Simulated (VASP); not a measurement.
OSZICAR of a VASP run on C₃₁GeSi₃₁:

File OSZICAR:
```
...
   1 F= -.47232733E+03 E0= -.47231866E+03  d E =-.472327E+03  mag=     1.0000
       N       E                     dE             d eps       ncg     rms          rms(c)
DAV:   1    -0.472774242084E+03   -0.44692E+00   -0.12366E+02   672   0.291E+01    0.340E+00
RMM:   2    -0.472871350979E+03   -0.97109E-01   -0.30343E+00   632   0.429E+00    0.153E+00
RMM:   3    -0.472838665439E+03    0.32686E-01   -0.53978E-01   634   0.169E+00    0.837E-01
RMM:   4    -0.472839670727E+03   -0.10053E-02   -0.11554E-01   644   0.735E-01    0.425E-01
RMM:   5    -0.472840939043E+03   -0.12683E-02   -0.20684E-02   660   0.326E-01    0.181E-01
RMM:   6    -0.472841317453E+03   -0.37841E-03   -0.40859E-03   657   0.147E-01    0.902E-02
RMM:   7    -0.472841360669E+03   -0.43216E-04   -0.89742E-04   668   0.679E-02    0.344E-02
RMM:   8    -0.472841377990E+03   -0.17321E-04   -0.19367E-04   660   0.330E-02    0.148E-02
RMM:   9    -0.472841379603E+03   -0.16130E-05   -0.45316E-05   490   0.165E-02
   2 F= -.47284138E+03 E0= -.47283805E+03  d E =-.514054E+00  mag=     1.0000
       N       E                     dE             d eps       ncg     rms          rms(c)
DAV:   1    -0.472961165167E+03   -0.11979E+00   -0.12019E+01   688   0.903E+00    0.953E-01
RMM:   2    -0.472968760999E+03   -0.75958E-02   -0.27838E-01   632   0.129E+00    0.474E-01
RMM:   3    -0.472965580907E+03    0.31801E-02   -0.52178E-02   634   0.514E-01    0.221E-01
RMM:   4    -0.472965871144E+03   -0.29024E-03   -0.11030E-02   647   0.224E-01    0.102E-01
RMM:   5    -0.472965954027E+03   -0.82883E-04   -0.18253E-03   654   0.981E-02    0.431E-02
RMM:   6    -0.472965989781E+03   -0.35754E-04   -0.40236E-04   666   0.448E-02    0.234E-02
RMM:   7    -0.472965992880E+03   -0.30988E-05   -0.75573E-05   603   0.198E-02
   3 F= -.47296599E+03 E0= -.47296129E+03  d E =-.638668E+00  mag=     1.0000
       N       E                     dE             d eps       ncg     rms          rms(c)
DAV:   1    -0.473084540092E+03   -0.11855E+00   -0.13151E+01   632   0.957E+00    0.974E-01
RMM:   2    -0.473096867602E+03   -0.12328E-01   -0.29015E-01   632   0.134E+00    0.476E-01
RMM:   3    -0.473093882914E+03    0.29847E-02   -0.51865E-02   634   0.531E-01    0.222E-01
RMM:   4    -0.473094338750E+03   -0.45584E-03   -0.12268E-02   642   0.232E-01    0.104E-01
RMM:   5    -0.473094496649E+03   -0.15790E-03   -0.20198E-03   666   0.101E-01    0.564E-02
RMM:   6    -0.473094520578E+03   -0.23929E-04   -0.38574E-04   647   0.454E-02    0.254E-02
RMM:   7    -0.473094529624E+03   -0.90469E-05   -0.84110E-05   619   0.209E-02
   4 F= -.47309453E+03 E0= -.47309288E+03  d E =-.128537E+00  mag=     1.0000
       N       E                     dE             d eps       ncg     rms          rms(c)
DAV:   1    -0.473095183531E+03   -0.66295E-03   -0.82663E-02   736   0.758E-01    0.761E-02
RMM:   2    -0.473095275026E+03   -0.91496E-04   -0.19033E-03   632   0.108E-01    0.380E-02
RMM:   3    -0.473095261843E+03    0.13184E-04   -0.34113E-04   635   0.429E-02    0.186E-02
RMM:   4    -0.473095265494E+03   -0.36514E-05   -0.83319E-05   620   0.191E-02
   5 F= -.47309527E+03 E0= -.47309379E+03  d E =-.129273E+00  mag=     1.0000
       N       E                     dE             d eps       ncg     rms          rms(c)
DAV:   1    -0.473140359341E+03   -0.45097E-01   -0.47133E+00   656   0.574E+00    0.620E-01
RMM:   2    -0.473146880308E+03   -0.65210E-02   -0.12320E-01   632   0.871E-01    0.298E-01
RMM:   3    -0.473146762895E+03    0.11741E-03   -0.22420E-02   637   0.353E-01    0.165E-01
RMM:   4    -0.473146919498E+03   -0.15660E-03   -0.49647E-03   659   0.151E-01    0.744E-02
RMM:   5    -0.473146982004E+03   -0.62505E-04   -0.72814E-04   655   0.646E-02    0.363E-02
RMM:   6    -0.473147000644E+03   -0.18640E-04   -0.17187E-04   663   0.300E-02    0.164E-02
RMM:   7    -0.473147003730E+03   -0.30855E-05   -0.31375E-05   447   0.136E-02
   6 F= -.47314700E+03 E0= -.47314625E+03  d E =-.517382E-01  mag=     1.0000
       N       E                     dE             d eps       ncg     rms          rms(c)
DAV:   1    -0.473147196472E+03   -0.19583E-03   -0.21910E-02   736   0.391E-01    0.427E-02
RMM:   2    -0.473147232539E+03   -0.36067E-04   -0.61533E-04   632   0.606E-02    0.205E-02
RMM:   3    -0.473147234345E+03   -0.18067E-05   -0.11771E-04   643   0.247E-02    0.120E-02
RMM:   4    -0.473147235295E+03   -0.94947E-06   -0.22998E-05   391   0.107E-02
   7 F= -.47314724E+03 E0= -.47314653E+03  d E =-.519698E-01  mag=     1.0000
       N       E                     dE             d eps       ncg     rms          rms(c)
DAV:   1    -0.473162711957E+03   -0.15478E-01   -0.22561E+00   656   0.400E+00    0.405E-01
RMM:   2    -0.473164886329E+03   -0.21744E-02   -0.46644E-02   632   0.541E-01    0.186E-01
RMM:   3    -0.473164652039E+03    0.23429E-03   -0.86181E-03   636   0.218E-01    0.961E-02
RMM:   4    -0.473164714211E+03   -0.62172E-04   -0.18954E-03   643   0.952E-02    0.448E-02
RMM:   5    -0.473164747513E+03   -0.33302E-04   -0.34597E-04   673   0.413E-02    0.230E-02
RMM:   6    -0.473164753228E+03   -0.57148E-05   -0.56784E-05   526   0.180E-02
   8 F= -.47316475E+03 E0= -.47316389E+03  d E =-.175179E-01  mag=     1.0000
       N       E                     dE             d eps       ncg     rms          rms(c)
DAV:   1    -0.473164789958E+03   -0.42445E-04   -0.48453E-03   736   0.185E-01    0.196E-02
RMM:   2    -0.473164796798E+03   -0.68401E-05   -0.11375E-04   632   0.267E-02    0.904E-03
RMM:   3    -0.473164796997E+03   -0.19925E-06   -0.22161E-05   399   0.110E-02    0.519E-03
RMM:   4    -0.473164797262E+03   -0.26503E-06   -0.41153E-06   379   0.454E-03
   9 F= -.47316480E+03 E0= -.47316392E+03  d E =-.175620E-01  mag=     1.0000
       N       E                     dE             d eps       ncg     rms          rms(c)
DAV:   1    -0.473169054780E+03   -0.42578E-02   -0.62421E-01   656   0.211E+00    0.206E-01
RMM:   2    -0.473169316317E+03   -0.26154E-03   -0.11086E-02   632   0.263E-01    0.939E-02
RMM:   3    -0.473169232711E+03    0.83606E-04   -0.22940E-03   636   0.108E-01    0.445E-02
RMM:   4    -0.473169261290E+03   -0.28579E-04   -0.49464E-04   656   0.465E-02    0.222E-02
RMM:   5    -0.473169266838E+03   -0.55484E-05   -0.78854E-05   590   0.201E-02
  10 F= -.47316927E+03 E0= -.47316835E+03  d E =-.446958E-02  mag=     1.0000
       N       E                     dE             d eps       ncg     rms          rms(c)
DAV:   1    -0.473169314677E+03   -0.53387E-04   -0.77584E-03   736   0.235E-01    0.240E-02
RMM:   2    -0.473169319489E+03   -0.48129E-05   -0.15314E-04   632   0.309E-02    0.111E-02
RMM:   3    -0.473169319516E+03   -0.26484E-07   -0.33682E-05   453   0.131E-02    0.599E-03
RMM:   4    -0.473169319980E+03   -0.46397E-06   -0.61711E-06   377   0.553E-03
  11 F= -.47316932E+03 E0= -.47316840E+03  d E =-.452272E-02  mag=     1.0000
       N       E                     dE             d eps       ncg     rms          rms(c)
DAV:   1    -0.473171604998E+03   -0.22855E-02   -0.32317E-01   656   0.153E+00    0.138E-01
RMM:   2    -0.473171749611E+03   -0.14461E-03   -0.51377E-03   632   0.178E-01    0.643E-02
RMM:   3    -0.473171722444E+03    0.27167E-04   -0.11810E-03   642   0.749E-02    0.313E-02
RMM:   4    -0.473171740086E+03   -0.17642E-04   -0.26101E-04   673   0.325E-02    0.165E-02
RMM:   5    -0.473171742345E+03   -0.22585E-05   -0.30365E-05   423   0.134E-02
  12 F= -.47317174E+03 E0= -.47317093E+03  d E =-.242236E-02  mag=     1.0000
       N       E                     dE             d eps       ncg     rms          rms(c)
DAV:   1    -0.473171865252E+03   -0.12517E-03   -0.27161E-02   720   0.442E-01    0.405E-02
RMM:   2    -0.473171878844E+03   -0.13592E-04   -0.44967E-04   632   0.527E-02    0.189E-02
RMM:   3    -0.473171877617E+03    0.12271E-05   -0.10596E-04   642   0.224E-02    0.949E-03
RMM:   4    -0.473171879053E+03   -0.14360E-05   -0.21222E-05   400   0.976E-03
  13 F= -.47317188E+03 E0= -.47317110E+03  d E =-.255907E-02  mag=     1.0000
       N       E                     dE             d eps       ncg     rms          rms(c)
DAV:   1    -0.473172872645E+03   -0.99503E-03   -0.20549E-01   656   0.120E+00    0.112E-01
RMM:   2    -0.473173098375E+03   -0.22573E-03   -0.42270E-03   632   0.159E-01    0.549E-02
RMM:   3    -0.473173106686E+03   -0.83113E-05   -0.85294E-04   648   0.635E-02    0.302E-02
RMM:   4    -0.473173112890E+03   -0.62042E-05   -0.17143E-04   658   0.273E-02    0.131E-02
RMM:   5    -0.473173115050E+03   -0.21604E-05   -0.24553E-05   410   0.114E-02
  14 F= -.47317312E+03 E0= -.47317236E+03  d E =-.123600E-02  mag=     1.0000
       N       E                     dE             d eps       ncg     rms          rms(c)
DAV:   1    -0.473173116129E+03   -0.32385E-05   -0.45277E-05   656   0.169E-02    0.325E-03
RMM:   2    -0.473173116311E+03   -0.18275E-06   -0.22618E-06   359   0.399E-03    0.202E-03
RMM:   3    -0.473173116327E+03   -0.15905E-07   -0.14469E-07   151   0.155E-03    0.126E-03
RMM:   4    -0.473173116321E+03    0.60936E-08   -0.21323E-08   103   0.135E-03
  15 F= -.47317312E+03 E0= -.47317236E+03  d E =-.123727E-02  mag=     1.0000
       N       E                     dE             d eps       ncg     rms          rms(c)
DAV:   1    -0.473173634395E+03   -0.51807E-03   -0.11938E-01   656   0.920E-01    0.868E-02
RMM:   2    -0.473173718212E+03   -0.83817E-04   -0.21954E-03   632   0.115E-01    0.393E-02
RMM:   3    -0.473173707698E+03    0.10514E-04   -0.41654E-04   641   0.452E-02    0.198E-02
RMM:   4    -0.473173710791E+03   -0.30931E-05   -0.98627E-05   637   0.197E-02
  16 F= -.47317371E+03 E0= -.47317290E+03  d E =-.594470E-03  mag=     1.0000
```

Q: Which electronic solver shows in the log?

A: It is blocked Davidson (ALGO = Normal, or the opening steps of other solvers) and then RMM-DIIS (ALGO = Fast or VeryFast). The INCAR had ALGO = Fast.

Q: How was spin treated?

A: Collinear spin (ISPIN = 2): the summary line carries one mag value, 1.00 μB in the cell.

Q: Can the final energy be trusted as converged?

A: The run converged. It stopped with EDIFF = 1E-5, NELM = 100, NSW = 70 and EDIFFG = -0.03 after 16 ionic steps (PBE GGA, plane waves, VASP's PBE PAW potentials (set 64)).  The cell is charged, with a uniform compensating background. The supercell is sampled at Γ alone, which is coarse: total energies, pressure and levels can be off, energies of defects by several tenths of an eV.

The cell is a supercell with a defect, built from SiC (zinc blende): Ge_Si-vac_C, charge +1. The total moment is imposed (NUPDOWN), so this need not be the lowest spin state. The unpaired electron is spread over the whole cell (no site moment exceeds 0.01 μB): it sits in a band-like state and not on the defect, so the energy is not that of a localised +1 defect state.
